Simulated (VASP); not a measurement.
# P in VASP: single point with PBEsol

Aim: the single point of P with PBEsol.

Everything below comes from runs of VASP 6.6.1. Logs are shortened: lines on timing, memory, paths and dates and some standing lists are left out, and cuts for length are marked.

## 1. The cell of the first run

The cell holds a slab with vacuum, 4 atoms: a = 4.439 Å, b = 3.284 Å, c = 22.100 Å, α = 90.00°, β = 90.00°, γ = 90.00°.

## 2. Single point, PBEsol

INCAR reads:

```
PREC = Accurate ; ENCUT = 520
EDIFF = 1E-6 ; ISMEAR = 0
SIGMA = 0.01 ; LREAL = False
LASPH = True ; NELM = 100
ALGO = Normal ; ISIF = 2
LWAVE = False ; LCHARG = False
GGA = PS ; NBANDS = 18
LUSENCCL = False
```

KPOINTS reads:

```
Automatic mesh
0
Gamma
  4 4 1
```

POSCAR reads:

```
P
1.0
    4.4389151543      0.0000000000      0.0000000000
    0.0000000000      3.2841007906      0.0000000000
    0.0000000000      0.0000000000     22.1000000000
P
4
Direct
    0.0826226628      0.0000000000      0.5478171804
    0.4173773372      0.5000000000      0.5478171804
    0.5826226628      0.5000000000      0.4521828196
    0.9173773372      0.0000000000      0.4521828196
```

Potentials or basis: VASP PAW PBE potentials, release 64 (P).

Launch:

```console
$ cat potpaw_PBE.64/P/POTCAR > POTCAR
$ mpirun -np 1 vasp_std > vasp.out
```

OUTCAR:

```text
PREC = Accurate
   ENCUT = 520
   EDIFF = 1E-6
   ISMEAR = 0
   LREAL = False
   LASPH = True
   NELM = 100
   ISIF = 2
   GGA = PS

 ion  position               nearest neighbor table
   1  0.083  0.000  0.548-   2 2.21   2 2.21   4 2.24
   2  0.417  0.500  0.548-   1 2.21   1 2.21   3 2.24
   3  0.583  0.500  0.452-   4 2.21   4 2.21   2 2.24
   4  0.917  0.000  0.452-   3 2.21   3 2.21   1 2.24

  LATTYP: Found a simple orthorhombic cell.
 ALAT       =     3.2841007906
 B/A-ratio  =     1.3516379178
 C/A-ratio  =     6.7293915166

  Lattice vectors:

 A1 = (   0.0000000000,  -3.2841007906,   0.0000000000)
 A2 = (   4.4389151543,   0.0000000000,   0.0000000000)
 A3 = (   0.0000000000,   0.0000000000,  22.1000000000)

Analysis of symmetry for initial positions (statically):
=====================================================================
 Subroutine PRICEL returns:
 Original cell was already a primitive cell.

 Routine SETGRP: Setting up the symmetry group for a
 simple orthorhombic supercell.

 Subroutine GETGRP returns: Found  8 space group operations
 (whereof  4 operations were pure point group operations)
 out of a pool of  8 trial point group operations.

The static configuration has the point symmetry C_2h.
 The point group associated with its full space group is D_2h.

Analysis of symmetry for dynamics (positions and initial velocities):
=====================================================================
 Subroutine PRICEL returns:
 Original cell was already a primitive cell.

 Routine SETGRP: Setting up the symmetry group for a
 simple orthorhombic supercell.

 Subroutine GETGRP returns: Found  8 space group operations
 (whereof  4 operations were pure point group operations)
 out of a pool of  8 trial point group operations.

The dynamic configuration has the point symmetry C_2h.
 The point group associated with its full space group is D_2h.

 Subroutine INISYM returns: Found  8 space group operations
 (whereof  4 operations are pure point group operations),
 and found     1 'primitive' translations

----------------------------------------------------------------------------------------

                                     Primitive cell

  volume of cell :     322.1704

  direct lattice vectors                    reciprocal lattice vectors
     4.438915154  0.000000000  0.000000000     0.225280269  0.000000000  0.000000000
     0.000000000  3.284100791  0.000000000     0.000000000  0.304497354  0.000000000
     0.000000000  0.000000000 22.100000000     0.000000000  0.000000000  0.045248869

  length of vectors
     4.438915154  3.284100791 22.100000000     0.225280269  0.304497354  0.045248869

  position of ions in fractional coordinates (direct lattice)
     0.082622663  0.000000000  0.547817180
     0.417377337  0.500000000  0.547817180
     0.582622663  0.500000000  0.452182820
     0.917377337  0.000000000  0.452182820

  ion indices of the primitive-cell ions
   primitive index   ion index
                 1           1
                 2           2
                 3           3
                 4           4

----------------------------------------------------------------------------------------

 KPOINTS: Automatic mesh

Automatic generation of k-mesh.
 Grid dimensions read from file:
 generate k-points for:    4    4    1

 Generating k-lattice:

  Cartesian coordinates                     Fractional coordinates (reciprocal lattice)
     0.056320067  0.000000000  0.000000000     0.250000000  0.000000000  0.000000000
     0.000000000  0.076124338  0.000000000     0.000000000  0.250000000  0.000000000
     0.000000000  0.000000000  0.045248869     0.000000000  0.000000000  1.000000000

  Length of vectors
     0.056320067  0.076124338  0.045248869

  Shift w.r.t. Gamma in fractional coordinates (k-lattice)
     0.000000000  0.000000000  0.000000000

 Subroutine IBZKPT returns following result:
 ===========================================

 Found      9 irreducible k-points:

 Following reciprocal coordinates:
            Coordinates               Weight
  0.000000  0.000000  0.000000      1.000000
  0.250000  0.000000  0.000000      2.000000
  0.500000  0.000000  0.000000      1.000000
  0.000000  0.250000  0.000000      2.000000
  0.250000  0.250000  0.000000      4.000000
  0.500000  0.250000  0.000000      2.000000
  0.000000  0.500000  0.000000      1.000000
  0.250000  0.500000  0.000000      2.000000
  0.500000  0.500000  0.000000      1.000000
   k-points           NKPTS =      9   k-points in BZ     NKDIM =      9   number of bands    NBANDS=     18
   number of dos      NEDOS =    301   number of ions     NIONS =      4
   total plane-waves  NPLWV = 145152
   dimension x,y,z NGX =    36 NGY =   24 NGZ =  168
   dimension x,y,z NGXF=    72 NGYF=   48 NGZF=  336
   ions per type =               4
   NGX,Y,Z   is equivalent  to a cutoff of  13.48, 12.15, 12.64 a.u.
   NGXF,Y,Z  is equivalent  to a cutoff of  26.97, 24.30, 25.28 a.u.
 SYSTEM =  unknown system
   PREC   = accura    normal or accurate (medium, high low for compatibility)
   ISTART =      0    job   : 0-new  1-cont  2-samecut
   ICHARG =      2    charge: 1-file 2-atom 10-const
   ISPIN  =      1    spin polarized calculation?
   LNONCOLLINEAR =      F non collinear calculations
   LSORBIT =      F    spin-orbit coupling
   LASPH  =      T    aspherical Exc in radial PAW
   ENCUT  =  520.0 eV  38.22 Ry    6.18 a.u.   8.25  6.11 41.09*2*pi/ulx,y,z
   NELM   =    100;   NELMIN=  2; NELMDL= -5     # of ELM steps
   EDIFF  = 0.1E-05   stopping-criterion for ELM
   LREAL  =      F    real-space projection
   EDIFFG = 0.1E-04   stopping-criterion for IOM
   NSW    =      0    number of steps for IOM
   IBRION =     -1    ionic relax: 0-MD 1-quasi-New 2-CG
   NFREE  =      0    steps in history (QN), initial steepest desc. (CG)
   ISIF   =      2    stress and relaxation
   ISYM   =      2    0-nonsym 1-usesym 2-fastsym
   POTIM  = 0.5000    time-step for ionic-motion
   TEBEG  =    0.0;   TEEND  =   0.0 temperature during run
   PSTRESS=    0.0 pullay stress
   NELECT =      20.0000    total number of electrons
   NUPDOWN=      -1.0000    fix difference up-down
   EMIN   =  10.00;   EMAX   =-10.00  energy-range for DOS
   EFERMI =   0.00;   METHOD = LEGACY
   ISMEAR =     0;   SIGMA  =   0.01  broadening in eV -4-tet -1-fermi 0-gaus
   EFERMI_NEDOS =   21; number of points for ismear=-14 and -15
   IALGO  =     38    algorithm
   IMIX   =      4    mixing-type and parameters
     AMIX     =   0.40;   BMIX     =  1.00
     AMIX_MAG =   1.60;   BMIX_MAG =  1.00
  volume/ion in A,a.u.               =      80.54       543.53
  Fermi-wavevector in a.u.,A,eV,Ry     =   0.648221  1.224960  5.717035  0.420190
  Thomas-Fermi vector in A             =   1.716783
   LORBIT       =      0    0 simple, 1 ext, 2 COOP (PROOUT), +10 PAW based schemes
   GGA     = PS    functional components
   LHFCALC =     F    Hartree Fock is set to
   AEXX    =    0.0000 exact exchange contribution
   IVDW    =     0    specifies the selected vdW correction
   LEPSILON=     F    determine dielectric tensor
   LRPA    =     F    only Hartree local field effects (RPA)
 non-spin polarized calculation
 Gauss-broadening in eV      SIGMA  =   0.01
  energy-cutoff  :      520.00
  volume of cell :      322.17
 maximum number of plane-waves:      8700
 NGX is ok and might be reduce to    36
   NGX = 17   NGY = 13   NGZ = 83

 number of electron      20.0000000 magnetization

 Free energy of the ion-electron system (eV)
  ---------------------------------------------------
  ext. energy  EPLUGINS =         0.00000000
  ---------------------------------------------------
  free energy    TOTEN  =       -22.75531067 eV

  energy without entropy =      -22.75531067  energy(sigma->0) =      -22.75531067

 E-fermi :  -2.2834     XC(G=0):  -2.8314

 val. band max:       -2.3389772348   @ k =   0.0000   0.0000   0.0000
 cond. band min:      -1.6200024504   @ k =   0.0000   0.0000   0.0000
 fundamental gap:      0.7189747844
 Fermi energy:        -2.2834375846

 k-point     1 :       0.0000    0.0000    0.0000
  band No.  band energies     occupation
      1     -17.5628      2.00000
      2     -14.9111      2.00000
      3     -11.3890      2.00000
      4      -8.1926      2.00000
      5      -7.1373      2.00000
      6      -6.8546      2.00000
[... 10 lines left out ...]
     17       2.8272      0.00000
     18       3.2480      0.00000

 k-point     2 :       0.2500    0.0000    0.0000
  band No.  band energies     occupation
      1     -17.2272      2.00000
      2     -15.2945      2.00000
      3     -11.6100      2.00000
      4      -9.3972      2.00000
      5      -6.5376      2.00000
      6      -5.7646      2.00000
[... 10 lines left out ...]
     17       2.6711      0.00000
     18       2.8450      0.00000

 k-point     3 :       0.5000    0.0000    0.0000
  band No.  band energies     occupation
      1     -16.3201      2.00000
      2     -16.3201      2.00000
      3     -10.9660      2.00000
      4     -10.9660      2.00000
      5      -5.4748      2.00000
      6      -5.4748      2.00000
[... 10 lines left out ...]
     17       3.8436      0.00000
     18       3.8436      0.00000

 k-point     4 :       0.0000    0.2500    0.0000
  band No.  band energies     occupation
      1     -16.8126      2.00000
      2     -14.1287      2.00000
      3     -12.0811      2.00000
      4      -8.3821      2.00000
      5      -7.6803      2.00000
      6      -7.6375      2.00000
[... 10 lines left out ...]
     17       2.9954      0.00000
     18       3.4016      0.00000

 k-point     5 :       0.2500    0.2500    0.0000
  band No.  band energies     occupation
      1     -16.4882      2.00000
      2     -14.5796      2.00000
      3     -11.7899      2.00000
      4      -9.3689      2.00000
      5      -8.2417      2.00000
      6      -7.3150      2.00000
[... 10 lines left out ...]
     17       3.4729      0.00000
     18       3.8090      0.00000

 k-point     6 :       0.5000    0.2500    0.0000
  band No.  band energies     occupation
      1     -15.6112      2.00000
      2     -15.6112      2.00000
      3     -10.8096      2.00000
      4     -10.8096      2.00000
      5      -7.9032      2.00000
      6      -7.9032      2.00000
[... 10 lines left out ...]
     17       4.0534      0.00000
     18       4.0534      0.00000

 k-point     7 :       0.0000    0.5000    0.0000
  band No.  band energies     occupation
      1     -14.6835      2.00000
      2     -14.6835      2.00000
      3     -11.8336      2.00000
      4     -11.8336      2.00000
      5      -7.2057      2.00000
      6      -7.2057      2.00000
[... 10 lines left out ...]
     17       4.4140      0.00000
     18       4.4140      0.00000

 k-point     8 :       0.2500    0.5000    0.0000
  band No.  band energies     occupation
      1     -14.4894      2.00000
      2     -14.4894      2.00000
      3     -11.9724      2.00000
      4     -11.9724      2.00000
      5      -7.5908      2.00000
      6      -7.5908      2.00000
[... 10 lines left out ...]
     17       3.8235      0.00000
     18       3.8235      0.00000

 k-point     9 :       0.5000    0.5000    0.0000
  band No.  band energies     occupation
      1     -14.2442      2.00000
      2     -14.2442      2.00000
      3     -12.2008      2.00000
      4     -12.2008      2.00000
      5      -7.4036      2.00000
      6      -7.4036      2.00000
[... 10 lines left out ...]
     17       3.8174      0.00000
     18       3.8174      0.00000

------------------------ aborting loop because EDIFF is reached ----------------------------------------

  FORCE on cell =-STRESS in cart. coord.  units (eV):
  Direction    XX          YY          ZZ          XY          YZ          ZX
  --------------------------------------------------------------------------------------
  -------------------------------------------------------------------------------------
  Total       -0.6420939      0.9971741     -0.2008008      0.0000000      0.0000000     -0.0000000
  in kB       -3.1931811      4.9590215     -0.9985973      0.0000000      0.0000000     -0.0000000
  external PRESSURE =       0.2557477 kB  Pullay stress =       0.0000000 kB

 VOLUME and BASIS-vectors are now :
 -----------------------------------------------------------------------------
  energy-cutoff  :      520.00
  volume of cell :      322.17
      direct lattice vectors                 reciprocal lattice vectors
     4.438915154  0.000000000  0.000000000     0.225280269  0.000000000  0.000000000
     0.000000000  3.284100791  0.000000000     0.000000000  0.304497354  0.000000000
     0.000000000  0.000000000 22.100000000     0.000000000  0.000000000  0.045248869

 POSITION                                       TOTAL-FORCE (eV/Angst)
 -----------------------------------------------------------------------------------
      0.36675      0.00000     12.10676        -0.023354     -0.000000     -0.043693
      1.85270      1.64205     12.10676         0.023354      0.000000     -0.043693
      2.58621      1.64205      9.99324        -0.023354     -0.000000      0.043693
      4.07216      0.00000      9.99324         0.023354     -0.000000      0.043693
 -----------------------------------------------------------------------------------
    total drift:                                0.000000     -0.000000     -0.000000

  FREE ENERGIE OF THE ION-ELECTRON SYSTEM (eV)
  ---------------------------------------------------
  free  energy   TOTEN  =       -22.7553106668 eV

  energy  without entropy=      -22.7553106668  energy(sigma->0) =      -22.75531067
```

It took 11 s on 1 × NVIDIA H100 80GB with 1 thread of Intel Xeon Platinum 8481C at 2.70GHz (Sapphire Rapids), shared host; peak memory 1.3 GiB.

Results:

```yaml
Free_energy: -22.7553 eV
Largest_force: 0.050 eV/Å
Band_gap_on_the_k_mesh: 0.72 eV, direct
```

Forces in eV/Å, atoms in the order of the input:
```
P   -0.023  0.000 -0.044
P    0.023  0.000 -0.044
P   -0.023  0.000  0.044
P    0.023  0.000  0.044
```

Levels at points of the mesh, in eV from the valence-band top:
| k point | band 7 | band 8 | band 9 | band 10 | band 11 | band 12 | band 13 | band 14 |
| --- | --- | --- | --- | --- | --- | --- | --- | --- |
| (0.00, 0.00, 0.00) | -3.45 | -1.91 | -1.72 | 0.00 | 0.72 | 1.51 | 2.73 | 3.47 |
| (0.50, 0.00, 0.00) | -2.54 | -2.54 | -1.06 | -1.06 | 2.10 | 2.10 | 3.50 | 3.50 |
| (0.00, 0.50, 0.00) | -2.77 | -2.77 | -2.07 | -2.07 | 1.23 | 1.23 | 1.89 | 1.89 |
| (0.50, 0.50, 0.00) | -4.92 | -4.92 | -1.30 | -1.30 | 2.38 | 2.38 | 4.23 | 4.23 |

Caveat: the k points lie up to 0.48 Å⁻¹ apart; the PAW data sets were made with another functional, which shifts forces and pressure a little.
